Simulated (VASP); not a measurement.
## LuAs: single point with PBE+D3(BJ)

LuAs, a slab with vacuum:

```xyz
2
Lattice="3.8555 0.0000 0.0000 0.0000 3.8555 0.0000 0.0000 0.0000 28.0000" Properties=species:S:1:pos:R:3 pbc="T T T"
Lu    0.0000    0.0000   13.9996
As    1.9277    1.9277   14.0004
```

The cell was built by a generator and needn't be a form met in nature.

- Program: VASP 6.6.1
- Task: single point
- Functional: PBE
- Dispersion: D3(BJ)
- Potentials or basis: VASP PAW PBE potentials, release 64 (Lu, As)
- Cutoff: 520 eV
- k mesh: 12 × 12 × 1
- Occupations: gaussian, width 0.1 eV
- Spin: no spin polarisation

```json
{
 "Band gap on the k mesh": "none (metal or under the smearing width)",
 "Dispersion energy per atom": "-0.155 eV",
 "Work function of the upper face": "3.22 eV",
 "Work function of the lower face": "3.21 eV"
}
```

Levels at points of the mesh, in eV from the Fermi level:
| k point | band 13 | band 14 | band 15 | band 16 | band 17 | band 18 |
| --- | --- | --- | --- | --- | --- | --- |
| (0.00, 0.00, 0.00) | -2.22 | -0.34 | 0.01 | 0.01 | 0.17 | 2.53 |
| (0.50, 0.00, 0.00) | -4.84 | -2.31 | -2.25 | 1.31 | 2.47 | 3.02 |
| (0.50, 0.50, 0.00) | -2.40 | -2.40 | -0.45 | 0.72 | 0.72 | 1.41 |

Wall time 4.1 min on 1 thread of AMD EPYC 9R45 (Zen 5), with other jobs on the host, peak memory 0.6 GiB.

The run has no spin-orbit coupling, so splittings on Lu are missing.
